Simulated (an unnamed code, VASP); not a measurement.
**Cross-check of Co9MoRu62 between VASP and the unnamed code**

One calculation is typed for both programs; each brings its own data sets. How far apart do they land? The structure shown is the start of the unnamed-code relaxation below; VASP solves that cell, so the two are compared at the walk's first step.

Main program and level: unnamed code; plane waves, with VASP 6.6.1 beside it; PBE.

**1. Set-up**

The cell holds 72 atoms: 62 Ru, 9 Co and 1 Mo. Its edges and angles: a = 8.902 Å, b = 5.382 Å, c = 21.186 Å, α = 90.0°, β = 90.0°, γ = 98.7°. It derives from Ru. Two grains of Ru, mirror images, two boundaries a cell, the joint chosen and relaxed with the MACE-MP-0b2 potential; the cell scaled by Vegard's rule for 9 Co among 72 atoms, 9 of them put at random on the 24 sites nearest the other grain and the rest on the 24 sites farthest from it; atoms relaxed with that potential at fixed cell. Lattice constants are starting values near those of PBE. The structure's axis is c. Nearest the centre at fractional (0.021, 0.064, 0.950): Mo72 at 0.00 Å, Co69 at 2.61 Å, Co63 at 2.63 Å, Co66 at 2.64 Å, Co70 at 2.66 Å, Ru47 at 2.66 Å, Ru16 at 2.66 Å, Ru2 at 2.66 Å.

**2. The unnamed code: relaxation, PBE**

The unnamed code runs on its default PAW (the set named soft_2) files.

The two programs are compared at the cell with which this relaxation starts, whose forces are those of its first step.

The input, input.yaml:

```yaml
crystal:
  lattice:
    - [8.90167, 0.0, 0.0]
    - [-0.81364, 5.32063, 0.0]
    - [0.0, 0.0, 21.18649]
  atoms:
    - { symbol: Ru, position: [0.56415, 0.45335, 0.00223] }
    - { symbol: Co, position: [0.81558, 0.26524, 0.01301], spin: 1.7 }
    - { symbol: Ru, position: [0.0954, 0.33599, 0.05336] }
    - { symbol: Ru, position: [0.35283, 0.14632, 0.05889] }
    - { symbol: Ru, position: [0.62957, 0.21846, 0.10943] }
    - { symbol: Ru, position: [0.88523, 0.53607, 0.1163] }
    - { symbol: Ru, position: [0.16388, 0.10153, 0.16391] }
    - { symbol: Ru, position: [0.41789, 0.41634, 0.17162] }
    - { symbol: Ru, position: [0.69994, 0.48711, 0.21887] }
    - { symbol: Ru, position: [0.95405, 0.30026, 0.22682] }
    - { symbol: Ru, position: [0.23135, 0.36957, 0.27433] }
    - { symbol: Ru, position: [0.4887, 0.18551, 0.28147] }
    - { symbol: Ru, position: [0.76791, 0.2565, 0.33006] }
    - { symbol: Ru, position: [0.02174, 0.06861, 0.3398] }
    - { symbol: Ru, position: [0.30153, 0.14674, 0.38445] }
    - { symbol: Co, position: [0.55773, 0.45217, 0.38483], spin: 1.7 }
    - { symbol: Ru, position: [0.82488, 0.51124, 0.44383] }
    - { symbol: Co, position: [0.08418, 0.33949, 0.44772], spin: 1.7 }
    - { symbol: Ru, position: [0.01939, 0.56906, 0.94915] }
    - { symbol: Co, position: [0.27829, 0.38166, 0.94874], spin: 1.7 }
    - { symbol: Ru, position: [0.5467, 0.44875, 0.88956] }
    - { symbol: Ru, position: [0.8031, 0.25792, 0.88653] }
    - { symbol: Ru, position: [0.08406, 0.33302, 0.84153] }
    - { symbol: Ru, position: [0.33764, 0.64943, 0.83094] }
    - { symbol: Ru, position: [0.61771, 0.21622, 0.78215] }
    - { symbol: Ru, position: [0.87356, 0.53089, 0.77832] }
    - { symbol: Ru, position: [0.15014, 0.6008, 0.72912] }
    - { symbol: Ru, position: [0.40597, 0.41488, 0.71964] }
    - { symbol: Ru, position: [0.68837, 0.48616, 0.67398] }
    - { symbol: Ru, position: [0.94219, 0.30093, 0.66441] }
    - { symbol: Ru, position: [0.22185, 0.37226, 0.61754] }
    - { symbol: Ru, position: [0.47854, 0.18462, 0.6105] }
    - { symbol: Ru, position: [0.75597, 0.25742, 0.55931] }
    - { symbol: Co, position: [0.01387, 0.56552, 0.55379], spin: 1.7 }
    - { symbol: Co, position: [0.28887, 0.6326, 0.51206], spin: 1.7 }
    - { symbol: Ru, position: [0.54354, 0.45376, 0.49801] }
    - { symbol: Ru, position: [0.56645, 0.95317, 0.99887] }
    - { symbol: Co, position: [0.81755, 0.76619, 0.01334], spin: 1.7 }
    - { symbol: Co, position: [0.09519, 0.83551, 0.05399], spin: 1.7 }
    - { symbol: Ru, position: [0.35158, 0.6538, 0.05875] }
    - { symbol: Ru, position: [0.62866, 0.72018, 0.10904] }
    - { symbol: Ru, position: [0.88579, 0.02996, 0.11664] }
    - { symbol: Ru, position: [0.16375, 0.60414, 0.16353] }
    - { symbol: Ru, position: [0.41795, 0.91652, 0.1724] }
    - { symbol: Ru, position: [0.6999, 0.98662, 0.21898] }
    - { symbol: Ru, position: [0.9554, 0.80086, 0.22875] }
    - { symbol: Ru, position: [0.23244, 0.8697, 0.27707] }
    - { symbol: Ru, position: [0.48919, 0.68269, 0.28173] }
    - { symbol: Ru, position: [0.76785, 0.75138, 0.33113] }
    - { symbol: Ru, position: [0.02344, 0.56531, 0.33998] }
    - { symbol: Ru, position: [0.3028, 0.62857, 0.38637] }
    - { symbol: Ru, position: [0.55475, 0.95058, 0.3884] }
    - { symbol: Ru, position: [0.8293, 0.02745, 0.44765] }
    - { symbol: Ru, position: [0.08523, 0.82968, 0.44799] }
    - { symbol: Mo, position: [0.02151, 0.06389, 0.9498] }
    - { symbol: Ru, position: [0.28276, 0.88141, 0.94486] }
    - { symbol: Co, position: [0.54766, 0.94954, 0.88474], spin: 1.7 }
    - { symbol: Ru, position: [0.80229, 0.76833, 0.88642] }
    - { symbol: Ru, position: [0.08342, 0.83385, 0.841] }
    - { symbol: Ru, position: [0.338, 0.14416, 0.82998] }
    - { symbol: Ru, position: [0.61761, 0.71819, 0.78239] }
    - { symbol: Ru, position: [0.87525, 0.03138, 0.77585] }
    - { symbol: Ru, position: [0.15163, 0.10156, 0.72703] }
    - { symbol: Ru, position: [0.40572, 0.91415, 0.71991] }
    - { symbol: Ru, position: [0.68872, 0.98527, 0.67246] }
    - { symbol: Ru, position: [0.94327, 0.79793, 0.6633] }
    - { symbol: Ru, position: [0.2222, 0.86574, 0.61693] }
    - { symbol: Ru, position: [0.47964, 0.68179, 0.60903] }
    - { symbol: Ru, position: [0.7579, 0.74707, 0.55931] }
    - { symbol: Ru, position: [0.0109, 0.06812, 0.55433] }
    - { symbol: Ru, position: [0.29148, 0.14127, 0.51119] }
    - { symbol: Ru, position: [0.54504, 0.9473, 0.50338] }
magnetization:
  spin_polarized: true
kpoints:
  mp_grid: { grid: [2, 3, 1] }
hamiltonian:
  xc: pbe
scf:
  occupations: { method: fermi_dirac, width: 0.1 }
  lower_state_search: "off"
output:
  forces: true
  eigenvalues: true
relax:
  f_tol: 0.05
  max_steps: 90
```

On the command line:

```
$ dft run input.yaml --threads 6 --pin off --max-ram 102400MiB --backend cuda --events-out ev --progress --plain --runs-dir out
```

Numbers of over 12 decimals in the logs are rounded to 6 here.

Log:

```text
Engine: dft, x86_64-unknown-linux-gnu
Pseudopotentials: kind: paw
Pseudopotential: Ru, paw, valence charge 16, recommended cutoff 420 eV (normal), Ru.paw
Pseudopotential: Co, paw, valence charge 17, recommended cutoff 420 eV (normal), Co.paw
Pseudopotential: Mo, paw, valence charge 14, recommended cutoff 420 eV (normal), Mo.paw
Functional definition: PBE
  parameter kappa = 0.804
  parameter beta = 0.066725
  exchange = pbe_x(kappa = kappa, mu = beta*pi^2/3)
  correlation = pbe_c(beta = beta)
concurrent solve slots: 4 of 6 are kept, ahead of what memory takes: no pass of the eigensolver takes more rounds on 4
device memory: the entry about to start is reckoned to put 24.0 GiB on a device that reports 53.0 GiB free
GPU FFT provider: cuFFT
GPU libraries: cuBLAS 13.8.2, cuFFT 12.4.0, cuSOLVER 12.3.4
Crystal: 72 atoms, lattice volume = 1003.445 Å³
Basis set: ecut = 420 eV, 19561 PW (Γ), exchange–correlation on 120×72×288 points (8 copies of the dense FFT grid, shifted against one another)
Bands: 705, of which v1, the nominal top of the filled ones, is band 580 counted from 1 (579 counted from 0)
Symmetry: 1 space group operations
Space group: P1 (ITA 1), of the structure as read, at distance tolerance 1.0e-4 Å
Magnetic group: BNS 1.1 (UNI 1), of the structure as read, at distance tolerance 1.0e-4 Å
k-points: 4 of 6 (time reversal used)
Non-local potential: Ru, projectors of the file, l = 0: 3, l = 1: 2, l = 2: 2, l = 3: 1
Non-local potential: Co, projectors of the file, l = 0: 3, l = 1: 2, l = 2: 3, l = 3: 1
Non-local potential: Mo, projectors of the file, l = 0: 3, l = 1: 2, l = 2: 2, l = 3: 1
PAW form: soft (Blöchl's): semilocal exchange-correlation on the pseudo side does not see the compensation charge
PAW one-centre angular grid: Ru, 590 points (default); XC on 64 Gauss nodes
PAW one-centre angular grid: Co, 590 points (default); XC on 64 Gauss nodes
PAW one-centre angular grid: Mo, 590 points (default); XC on 64 Gauss nodes
Initial density: superposition of atomic densities (chi_scale 0.1, normalization cell)
Starting moments: Σ|m| = 15.3 μB on 9 of 72 sites
Initial wavefunctions: pseudopotential atomic-orbital guess
GPU buffer pool allocated for 311040 grid points (all kernels)
GPU transforms: local potential and band sums: pruned to the plane-wave sphere, on 60×36×144
Functional: x = pbe(κ = 0.804, μ = 0.219515), c = pbe(β = 0.066725)
SCF iter   1: F=—  HF=-415636.485977 eV  |F-HF|=—  |Δ(HF+E_count)|=         —  Δρ=1.61e-1 (↑7.68e-2 ↓1.61e-1)  dr2=7.34e2  dr2_m=2.92e1  M=2.669 μB ∫|m|=3.545 μB  β_m=0.30  ethr=3.10e-3  ⟨swp⟩=5.0  Hψ=16183  notcnv=0  defer=1
preconditioner: auto → Kerker (q_TF=auto, 2.795 Å⁻¹)  [metal: Δε(μ)=0.004 eV  Ē_g=5.362 eV  σ=0.100 eV  W_gap=0.01  n_scr=382 (ndim 8)  ℏωp=28.3 eV  f_vac=0.000  D(μ)=57.24/eV (n_scr^D=564)]
spin=Collinear: Kerker preconditioning applied to the charge; magnetization (m = ρ↑ − ρ↓) channel mixes plain (no charge-response kernel on spin).
SCF iter   2: F=—  HF=-415607.606735 eV  |F-HF|=—  |Δ(HF+E_count)|=    2.89e1  Δρ=1.62e-1 (↑1.62e-1 ↓1.55e-1)  dr2=8.66e2  dr2_m=5.58e-1  M=8.186 μB ∫|m|=13.350 μB  β_m=0.30  ethr=3.10e-3  ⟨swp⟩=3.0  Hψ=12495  notcnv=0  defer=196
SCF iter   3: F=—  HF=-415585.492966 eV  |F-HF|=—  |Δ(HF+E_count)|=    2.21e1  Δρ=1.04e-1 (↑4.86e-2 ↓1.04e-1)  dr2=3.21e2  dr2_m=1.03e1  M=3.140 μB ∫|m|=4.608 μB  β_m=0.30  ethr=3.10e-3  ⟨swp⟩=3.0  Hψ=12592  notcnv=0  defer=168
SCF iter   4: F=—  HF=-415564.291022 eV  |F-HF|=—  |Δ(HF+E_count)|=    2.12e1  Δρ=6.41e-2 (↑4.80e-2 ↓6.41e-2)  dr2=1.28e2  dr2_m=8.28e-1  M=7.357 μB ∫|m|=11.206 μB  β_m=0.30  ethr=3.10e-3  ⟨swp⟩=3.4  Hψ=10390  notcnv=0  defer=169
SCF iter   5: F=—  HF=-415563.001404 eV  |F-HF|=—  |Δ(HF+E_count)|=    1.29e0  Δρ=4.17e-2 (↑3.33e-2 ↓4.17e-2)  dr2=5.55e1  dr2_m=2.85e-1  M=7.006 μB ∫|m|=10.702 μB  β_m=0.30  ethr=3.10e-3  ⟨swp⟩=2.0  Hψ=6629  notcnv=0  defer=185
SCF iter   6: F=—  HF=-415563.877791 eV  |F-HF|=—  |Δ(HF+E_count)|=   8.76e-1  Δρ=4.56e-2 (↑2.21e-2 ↓4.56e-2)  dr2=5.53e1  dr2_m=1.39e0  M=4.999 μB ∫|m|=7.596 μB  β_m=0.30  ethr=3.10e-3  ⟨swp⟩=2.0  Hψ=6785  notcnv=0  defer=185
SCF iter   7: F=—  HF=-415562.426575 eV  |F-HF|=—  |Δ(HF+E_count)|=    1.45e0  Δρ=1.77e-2 (↑7.44e-3 ↓1.77e-2)  dr2=7.91e0  dr2_m=2.81e-1  M=5.825 μB ∫|m|=8.932 μB  β_m=0.30  ethr=3.10e-3  ⟨swp⟩=2.0  Hψ=6600  notcnv=0  defer=185
SCF iter   8: F=—  HF=-415562.303660 eV  |F-HF|=—  |Δ(HF+E_count)|=   1.23e-1  Δρ=1.08e-2 (↑5.42e-3 ↓1.08e-2)  dr2=2.30e0  dr2_m=1.22e-1  M=6.088 μB ∫|m|=9.361 μB  β_m=0.30  ethr=6.83e-4  ⟨swp⟩=2.0  Hψ=6246  notcnv=0  defer=187
SCF iter   9: F=—  HF=-415562.275481 eV  |F-HF|=—  |Δ(HF+E_count)|=   2.82e-2  Δρ=7.29e-3 (↑4.12e-3 ↓7.29e-3)  dr2=1.69e0  dr2_m=7.18e-2  M=5.820 μB ∫|m|=9.011 μB  β_m=0.30  ethr=1.99e-4  ⟨swp⟩=1.9  Hψ=5942  notcnv=0  defer=187
[...]
--- Relaxed structure (3 steps of the walk, 3 accepted, 0 SCFs on fresh bases) ---
  F+E_penalty+E_count = -415562.33096988 eV   max|allowed force component| = 2.349e-2 eV/Å
  atoms:
    - { symbol: Ru, position: [0.565143, 0.453833, 0.00217919] }
    - { symbol: Co, position: [0.815777, 0.265701, 0.013926] }
    - { symbol: Ru, position: [0.097047, 0.338308, 0.053892] }
    - { symbol: Ru, position: [0.353030, 0.146573, 0.058465] }
    - { symbol: Ru, position: [0.629870, 0.218641, 0.109648] }
    - { symbol: Ru, position: [0.885685, 0.536215, 0.116684] }
    - { symbol: Ru, position: [0.164470, 0.101199, 0.164014] }
    - { symbol: Ru, position: [0.418317, 0.416102, 0.171853] }
    - { symbol: Ru, position: [0.700320, 0.487202, 0.219101] }
    - { symbol: Ru, position: [0.954580, 0.300129, 0.227009] }
    - { symbol: Ru, position: [0.231663, 0.369809, 0.274548] }
    - { symbol: Ru, position: [0.488995, 0.185338, 0.281560] }
    - { symbol: Ru, position: [0.768165, 0.256450, 0.330120] }
    - { symbol: Ru, position: [0.022111, 0.068405, 0.339898] }
    - { symbol: Ru, position: [0.301843, 0.146680, 0.384567] }
    - { symbol: Co, position: [0.557928, 0.452153, 0.384832] }
    - { symbol: Ru, position: [0.824889, 0.511208, 0.443841] }
    - { symbol: Co, position: [0.084267, 0.339550, 0.447725] }
    - { symbol: Ru, position: [0.018423, 0.566643, 0.949365] }
    - { symbol: Co, position: [0.278806, 0.384474, 0.948857] }
    - { symbol: Ru, position: [0.544490, 0.448911, 0.889333] }
    - { symbol: Ru, position: [0.801308, 0.257687, 0.885868] }
    - { symbol: Ru, position: [0.083713, 0.333514, 0.841140] }
    - { symbol: Ru, position: [0.337101, 0.649639, 0.830706] }
    - { symbol: Ru, position: [0.616629, 0.216246, 0.781951] }
    - { symbol: Ru, position: [0.872609, 0.530911, 0.777889] }
    - { symbol: Ru, position: [0.149774, 0.600957, 0.728326] }
    - { symbol: Ru, position: [0.405060, 0.414444, 0.719325] }
[...]
- { symbol: Co, position: [0.013397, 0.565372, 0.553680] }
    - { symbol: Co, position: [0.288627, 0.632603, 0.512024] }
[...]
- { symbol: Co, position: [0.818609, 0.765070, 0.013971] }
    - { symbol: Co, position: [0.096229, 0.834293, 0.054546] }
[...]
- { symbol: Mo, position: [0.023385, 0.063961, 0.950559] }
[...]
- { symbol: Co, position: [0.547241, 0.949709, 0.884531] }
[...]
- { symbol: Ru, position: [0.688201, 0.985488, 0.672378] }
    - { symbol: Ru, position: [0.942682, 0.798030, 0.663096] }
    - { symbol: Ru, position: [0.221674, 0.865452, 0.616894] }
    - { symbol: Ru, position: [0.479336, 0.681816, 0.608941] }
    - { symbol: Ru, position: [0.757558, 0.746942, 0.559198] }
    - { symbol: Ru, position: [0.010630, 0.068011, 0.554208] }
    - { symbol: Ru, position: [0.291328, 0.141226, 0.511080] }
    - { symbol: Ru, position: [0.544735, 0.947157, 0.503283] }
```

Elapsed: 52 s, on 1 × NVIDIA H100 80GB HBM3 with 6 threads of AMD EPYC 7R13 (Zen 3), shared host; peak memory 2.1 GiB.

In the SCF lines HF is the Harris–Foulkes energy and dr2 the Hartree energy of the density residual, in eV; the loop may stop once dr2 is under the threshold and the program's other checks hold. Hψ counts applications of the Hamiltonian.

(Part 1 of 2 ends here.)

[Lines on the potential files, build, host, timing and source positions are cut from VASP's logs without a mark.]

[Logs are printed without paths, hosts, clocks, repeated set-up lines and the standing remarks that a program may print on its own settings, such as how far it seeks lower states.]

[Hosts, paths, dates, database ids (printed as entryN), source tags and the programs' standing remarks are cut or masked in the printed files.]

[VASP runs that did not converge can be left out without a line of their own.]
